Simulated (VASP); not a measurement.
All values below come from optB88-vdW, VASP's PBE PAW potentials (set 64) (plane waves; VASP 6.6.1).

The input files of a VASP run:

POSCAR:
```
K
1
   -2.5792471313     2.5792471313     2.5792471313
    2.5792471313    -2.5792471313     2.5792471313
    2.5792471313     2.5792471313    -2.5792471313
K
1
Direct
  0.0000000000   0.0000000000   0.0000000000
```

**KPOINTS**
```
k-points along high-symmetry lines
15
Line-mode
Reciprocal
  0.000000   0.000000   0.000000 ! GAMMA
  0.500000  -0.500000   0.500000 ! H

  0.500000  -0.500000   0.500000 ! H
  0.000000  -0.000000   0.500000 ! N

  0.000000  -0.000000   0.500000 ! N
  0.000000   0.000000   0.000000 ! GAMMA

  0.000000   0.000000   0.000000 ! GAMMA
  0.250000   0.250000   0.250000 ! P

  0.250000   0.250000   0.250000 ! P
  0.500000  -0.500000   0.500000 ! H

  0.250000   0.250000   0.250000 ! P
  0.000000  -0.000000   0.500000 ! N
```

INCAR:
```
ALGO  =  Normal
EDIFF  =  1E-7
LASPH  =  .TRUE.   ! aspherical one-centre terms
NELM  =  100   ! most electronic steps
SYSTEM  =  K
SIGMA  =  0.05   ! width (eV)
LWAVE  =  .FALSE.
ISMEAR  =  0
PREC  =  Accurate
LORBIT  =  11
ICHARG  =  11   ! fixed density
LUSE_VDW  =  .TRUE.
PARAM1  =  0.1833333333
ENCUT  =  520
AGGAC  =  0.0
LREAL  =  .FALSE.   ! projection in real space or not
PARAM2  =  0.22
LCHARG  =  .FALSE.
GGA  =  BO
```

POTCAR, in this order: K_sv (PBE.64 set). Program: vasp_std. Read from the step before: CHGCAR.

The resulting files:

### OUTCAR
```
 ion  position               nearest neighbor table
   1  0.000  0.000  0.000-
  LATTYP: Found a body centered cubic cell.
 ALAT       =     5.1584942626
 Subroutine PRICEL returns:
 Original cell was already a primitive cell.
 Subroutine GETGRP returns: Found 48 space group operations
The static configuration has the point symmetry O_h .
The dynamic configuration has the point symmetry O_h .
 Subroutine INISYM returns: Found 48 space group operations
   k-points           NKPTS =     90   k-points in BZ     NKDIM =     90   number of bands    NBANDS=      8
   number of dos      NEDOS =    301   number of ions     NIONS =      1
   total plane-waves  NPLWV =  46656
   dimension x,y,z NGX =    36 NGY =   36 NGZ =   36
   dimension x,y,z NGXF=    72 NGYF=   72 NGZF=   72
   ions per type =               1
   PREC   = accura    normal or accurate (medium, high low for compatibility)
   ISTART =      0    job   : 0-new  1-cont  2-samecut
   ICHARG =     11    charge: 1-file 2-atom 10-const
   ISPIN  =      1    spin polarized calculation?
   LNONCOLLINEAR =      F non collinear calculations
   LSORBIT =      F    spin-orbit coupling
   INIWAV =      1    electr: 0-lowe 1-rand  2-diag
   ENCUT  =  520.0 eV  38.22 Ry    6.18 a.u.   8.31  8.31  8.31*2*pi/ulx,y,z
   NELM   =    100;   NELMIN=  2; NELMDL= -5     # of ELM steps
   EDIFF  = 0.1E-06   stopping-criterion for ELM
   LREAL  =      F    real-space projection
   NLSPLINE    = F    spline interpolate recip. space projectors
   LMAXMIX     =    2 max onsite mixed and CHGCAR
   VOSKOWN=      0    Vosko Wilk Nusair interpolation
   EDIFFG = 0.1E-05   stopping-criterion for IOM
   NSW    =      0    number of steps for IOM
   NBLOCK =      1;   KBLOCK =      1    inner block; outer block
   IBRION =     -1    ionic relax: 0-MD 1-quasi-New 2-CG
   NFREE  =      0    steps in history (QN), initial steepest desc. (CG)
   ISIF   =      2    stress and relaxation
   ISYM   =      2    0-nonsym 1-usesym 2-fastsym
   TEIN   =    0.0    initial temperature
   TEBEG  =    0.0;   TEEND  =   0.0 temperature during run
   SMASS  =  -3.00    Nose mass-parameter (am)
   PSTRESS=    0.0 pullay stress
   NELECT =       9.0000    total number of electrons
   EFERMI =   0.00;   METHOD = LEGACY
   ISMEAR =     0;   SIGMA  =   0.05  broadening in eV -4-tet -1-fermi 0-gaus
   IALGO  =     38    algorithm
   LDIAG  =      T    sub-space diagonalisation (order eigenvalues)
   IMIX   =      4    mixing-type and parameters
     AMIX     =   0.40;   BMIX     =  1.00
     AMIX_MAG =   1.60;   BMIX_MAG =  1.00
     AMIN     =   0.10
   GGA     = BO    functional components
   VOSKOWN =     0    Vosko Wilk Nusair interpolation
   LHFCALC =     F    Hartree Fock is set to
   LHFONE  =     F    Hartree Fock one center treatment
   AEXX    =    0.0000 exact exchange contribution
   LUSE_VDW   =     T    switch on vdW DFT
   IVDW    =     0    specifies the selected vdW correction
   LEPSILON=     F    determine dielectric tensor
   LRPA    =     F    only Hartree local field effects (RPA)
  energy-cutoff  :      520.00
  volume of cell :       68.63
      direct lattice vectors                 reciprocal lattice vectors
    -2.579247131  2.579247131  2.579247131     0.000000000  0.193855018  0.193855018
     2.579247131 -2.579247131  2.579247131     0.193855018  0.000000000  0.193855018
     2.579247131  2.579247131 -2.579247131     0.193855018  0.193855018  0.000000000
 k-point     1 :   0.0000 0.0000 0.0000  plane waves:    1865
 k-point     2 :   0.0357-0.0357 0.0357  plane waves:    1865
 k-point     3 :   0.0714-0.0714 0.0714  plane waves:    1853
 k-point     4 :   0.1071-0.1071 0.1071  plane waves:    1853
 k-point     5 :   0.1429-0.1429 0.1429  plane waves:    1849
 k-point     6 :   0.1786-0.1786 0.1786  plane waves:    1853
 k-point     7 :   0.2143-0.2143 0.2143  plane waves:    1854
 k-point     8 :   0.2500-0.2500 0.2500  plane waves:    1834
 k-point     9 :   0.2857-0.2857 0.2857  plane waves:    1838
 k-point    10 :   0.3214-0.3214 0.3214  plane waves:    1854
...
```

File OSZICAR:
```
       N       E                     dE             d eps       ncg     rms          rms(c)
DAV:   1     0.480986070812E+02    0.48099E+02   -0.37086E+03  1440   0.865E+02
DAV:   2     0.247418824949E+01   -0.45624E+02   -0.45349E+02  1456   0.216E+02
DAV:   3     0.112000041679E+01   -0.13542E+01   -0.13444E+01  2368   0.337E+01
DAV:   4     0.108895355925E+01   -0.31047E-01   -0.30513E-01  2088   0.379E+00
DAV:   5     0.108855948154E+01   -0.39408E-03   -0.39405E-03  2464   0.275E-01
DAV:   6     0.108855848692E+01   -0.99462E-06   -0.99462E-06  2232   0.147E-02
DAV:   7     0.108855848171E+01   -0.52153E-08   -0.52833E-08  2480   0.839E-04
   1 F= 0.10885585E+01 E0= 0.10890049E+01  d E =-.892877E-03
```

File OUTCAR:
```
 val. band max:        0.5048666496   @ k =   0.0714   0.0714   0.4286

 cond. band min:       0.5204682533   @ k =   0.1071  -0.1071   0.5000



 k-point     1 :       0.0000    0.0000    0.0000
  band No.  band energies     occupation
      1     -32.1794      2.00000
      2     -15.6744      2.00000
      3     -15.6744      2.00000
      4     -15.6744      2.00000
      5      -2.3081      2.00000
      6       4.2103      0.00000
      7       4.2103      0.00000
      8       4.2103      0.00000

 k-point     2 :       0.0357   -0.0357    0.0357
  band No.  band energies     occupation
      1     -32.1793      2.00000
      2     -15.6759      2.00000
      3     -15.6752      2.00000
      4     -15.6752      2.00000
      5      -2.2742      2.00000
      6       4.1757      0.00000
      7       4.1758      0.00000
      8       4.2299      0.00000

 k-point     3 :       0.0714   -0.0714    0.0714
  band No.  band energies     occupation
      1     -32.1789      2.00000
      2     -15.6801      2.00000
      3     -15.6773      2.00000
      4     -15.6773      2.00000
      5      -2.1734      2.00000
      6       4.0824      0.00000
      7       4.0824      0.00000
      8       4.2890      0.00000

 k-point     4 :       0.1071   -0.1071    0.1071
  band No.  band energies     occupation
      1     -32.1782      2.00000
      2     -15.6866      2.00000
      3     -15.6808      2.00000
      4     -15.6808      2.00000
      5      -2.0073      2.00000
      6       3.9547      0.00000
      7       3.9549      0.00000
      8       4.3838      0.00000

 k-point     5 :       0.1429   -0.1429    0.1429
  band No.  band energies     occupation
      1     -32.1773      2.00000
      2     -15.6946      2.00000
      3     -15.6855      2.00000
      4     -15.6855      2.00000
      5      -1.7787      2.00000
      6       3.8181      0.00000
      7       3.8181      0.00000
      8       3.9687      0.00000
...
```

The density is held fixed in this step, so its total energy and stress have no physical meaning.

The crystal is K in the bcc structure, a metal. The valence and conduction band edges in the log are not the edges of a gap. They and the occupations follow from filling the k-points on the path alone, which don't sample the zone evenly, so they don't give the crystal's true Fermi level. That has to come from a run on a uniform mesh. It was relaxed first, which changed the volume by -7 %.
